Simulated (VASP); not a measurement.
All values below come from r2SCAN meta-GGA, VASP's PBE PAW potentials (set 64) (plane waves; VASP).

A VASP calculation is set up with these files.

File KPOINTS:
```
Automatic mesh
0
Gamma
7 7 7
0 0 0
```

INCAR:
```
NBANDS = 33
PREC = Accurate
LWAVE = .False.
ENCUT = 400   ! plane-wave cut-off (eV)
EDIFF = 1E-7   ! SCF stop (eV)
SIGMA = 0.01   ! width (eV)
CSHIFT = 0.1
LASPH = .True.   ! aspherical one-centre terms
NELM = 100   ! most electronic steps
SYSTEM = KMgH3
LOPTICS = .True.
LCHARG = .False.
METAGGA = R2SCAN
NEDOS = 1001   ! DOS grid
LMIXTAU = .True.
LPEAD = .True.
ISMEAR = 0   ! Gaussian
ALGO = Normal   ! blocked Davidson
LREAL = .False.   ! projection in real space or not
```

File POSCAR:
```
KMgH3
1
    3.9825498563     0.0000000000    -0.0000000000
    0.0000000000     3.9825498563    -0.0000000000
   -0.0000000000     0.0000000000     3.9825498563
K Mg H
1 1 3
Direct
  0.0000000000   0.0000000000   0.0000000000
  0.5000000000   0.5000000000   0.5000000000
  0.5000000000   0.0000000000   0.5000000000
  0.0000000000   0.5000000000   0.5000000000
  0.5000000000   0.5000000000   0.0000000000
```

POTCAR, in this order: K_sv Mg H (PBE.64 set). Program: vasp_std.

The resulting files:

File OSZICAR:
```
       N       E                     dE             d eps       ncg     rms          rms(c)
DAV:   1     0.538884017954E+02    0.53888E+02   -0.45051E+03  1320   0.315E+02
DAV:   2    -0.234284567822E+02   -0.77317E+02   -0.71682E+02  1604   0.116E+02
DAV:   3    -0.258224141882E+02   -0.23940E+01   -0.23750E+01  1829   0.158E+01
DAV:   4    -0.258601582599E+02   -0.37744E-01   -0.37717E-01  1640   0.192E+00
DAV:   5    -0.258610961919E+02   -0.93793E-03   -0.93788E-03  1727   0.262E-01    0.621E+00
DAV:   6    -0.227573549119E+02    0.31037E+01   -0.89866E-01  1987   0.438E+00    0.361E+00
DAV:   7    -0.226813535560E+02    0.76001E-01   -0.66141E-01  1983   0.363E+00    0.819E-01
DAV:   8    -0.228408249197E+02   -0.15947E+00   -0.37270E-01  1766   0.247E+00    0.707E-01
DAV:   9    -0.222592505586E+02    0.58157E+00   -0.93071E-02  1359   0.131E+00    0.339E-01
DAV:  10    -0.223051747830E+02   -0.45924E-01   -0.30599E-02  1328   0.818E-01    0.267E-01
DAV:  11    -0.223035384935E+02    0.16363E-02   -0.75017E-03  1375   0.412E-01    0.139E-01
DAV:  12    -0.223127394645E+02   -0.92010E-02   -0.48560E-03  1348   0.309E-01    0.423E-02
DAV:  13    -0.223126355304E+02    0.10393E-03   -0.18749E-04  1678   0.617E-02    0.203E-02
DAV:  14    -0.223125181644E+02    0.11737E-03   -0.77137E-06  1508   0.129E-02    0.222E-02
DAV:  15    -0.223127981724E+02   -0.28001E-03   -0.11062E-04  1356   0.530E-02    0.206E-02
DAV:  16    -0.223127986174E+02   -0.44503E-06   -0.10916E-05  1540   0.140E-02    0.101E-02
DAV:  17    -0.223127992956E+02   -0.67819E-06   -0.24836E-07  1742   0.201E-03    0.903E-03
DAV:  18    -0.223127991138E+02    0.18176E-06   -0.40379E-07  1404   0.266E-03    0.590E-03
DAV:  19    -0.223127999372E+02   -0.82337E-06   -0.42022E-07  1373   0.326E-03    0.617E-04
DAV:  20    -0.223128000796E+02   -0.14243E-06   -0.10970E-07  1680   0.122E-03    0.397E-04
DAV:  21    -0.223128000391E+02    0.40529E-07   -0.16431E-08  1261   0.527E-04
   1 F= -.22312800E+02 E0= -.22312800E+02  d E =-.642846E-33
 imaginary and real dielectric function
```

OUTCAR:
```
------------------------ aborting loop because EDIFF is reached ----------------------------------------
  FORCE on cell =-STRESS in cart. coord.  units (eV):
  Direction    XX          YY          ZZ          XY          YZ          ZX
  --------------------------------------------------------------------------------------
  Total       -0.0803561     -0.0803561     -0.0803561      0.0000000     -0.0000000      0.0000000
  in kB       -2.0381950     -2.0381950     -2.0381950      0.0000000     -0.0000000      0.0000000
  external PRESSURE =      -2.0381950 kB  Pullay stress =       0.0000000 kB
  volume of cell :       63.17
      direct lattice vectors                 reciprocal lattice vectors
     3.982549856  0.000000000  0.000000000     0.251095413  0.000000000  0.000000000
     0.000000000  3.982549856  0.000000000     0.000000000  0.251095413  0.000000000
     0.000000000  0.000000000  3.982549856     0.000000000  0.000000000  0.251095413
 POSITION                                       TOTAL-FORCE (eV/Angst)
 -----------------------------------------------------------------------------------
      0.00000      0.00000      0.00000         0.000000      0.000000      0.000000
      1.99127      1.99127      1.99127         0.000000      0.000000      0.000000
      1.99127      0.00000      1.99127         0.000000      0.000000      0.000000
      0.00000      1.99127      1.99127         0.000000      0.000000      0.000000
      1.99127      1.99127      0.00000         0.000000      0.000000      0.000000
 -----------------------------------------------------------------------------------
    total drift:                                0.000000     -0.000000     -0.000000
  FREE ENERGIE OF THE ION-ELECTRON SYSTEM (eV)
  ---------------------------------------------------
  free  energy   TOTEN  =       -22.3128000391 eV

  energy  without entropy=      -22.3128000391  energy(sigma->0) =      -22.31280004

 plasma frequency squared (from intraband transitions) (eV^2)
  --------------------------------------------------------------------------------------
       0.000       0.000       0.000
       0.000       0.000       0.000
       0.000       0.000       0.000

 plasma frequency squared (from interband transitions, int dw w eps(2)(w)) (eV^2)
  --------------------------------------------------------------------------------------
     260.514       0.000      -0.000      -0.000      -0.000      -0.000
      -0.000       0.000     260.514       0.000       0.000      -0.000
      -0.000       0.000       0.000       0.000     260.514       0.000
```
(Selected blocks of OUTCAR.)

### OUTCAR
```
 val. band max:       -0.4564335223   @ k =   0.4286   0.0000   0.0000

 cond. band min:       3.1162616542   @ k =   0.4286   0.4286   0.4286


 Fermi energy:        -0.3744556890

 k-point     1 :       0.0000    0.0000    0.0000
  band No.  band energies     occupation
      1     -30.5152      2.00000
      2     -13.2019      2.00000
      3     -13.2019      2.00000
      4     -13.2019      2.00000
      5      -5.9984      2.00000
      6      -0.8845      2.00000
      7      -0.8845      2.00000
      8       6.1685      0.00000
      9       6.1685      0.00000
     10       6.1685      0.00000
     11       8.4925      0.00000
     12       8.4925      0.00000
     13       9.5456      0.00000
     14       9.5456      0.00000
     15       9.5456      0.00000
     16      10.8488      0.00000
     17      14.4814      0.00000
     18      14.4814      0.00000
     19      14.4814      0.00000
     20      15.6439      0.00000
     21      17.6287      0.00000
     22      17.6287      0.00000
     23      17.6287      0.00000
     24      17.6756      0.00000
     25      17.6756      0.00000
     26      17.6756      0.00000
     27      20.9135      0.00000
     28      20.9135      0.00000
     29      24.3757      0.00000
     30      28.4658      0.00000
     31      28.4658      0.00000
     32      28.4658      0.00000
     33      30.6921      0.00000

 k-point     2 :       0.1429    0.0000    0.0000
  band No.  band energies     occupation
      1     -30.5127      2.00000
      2     -13.2538      2.00000
      3     -13.1978      2.00000
      4     -13.1978      2.00000
      5      -5.7963      2.00000
      6      -1.1970      2.00000
      7      -0.8071      2.00000
      8       6.0793      0.00000
      9       6.0793      0.00000
     10       6.3005      0.00000
     11       7.9120      0.00000
     12       8.7130      0.00000
     13       9.5351      0.00000
     14       9.5351      0.00000
     15       9.6266      0.00000
...
```

The structure comes from a computed database's KMgH3 entry (Pm-3m); how it stands against other phases isn't given here. It was relaxed first. The band edges in OUTCAR are the extremes on the 7×7×7 mesh only. This odd mesh misses the zone-boundary points X and R, next to which both edges lie, so the gap read from them is an upper bound and likely too wide.
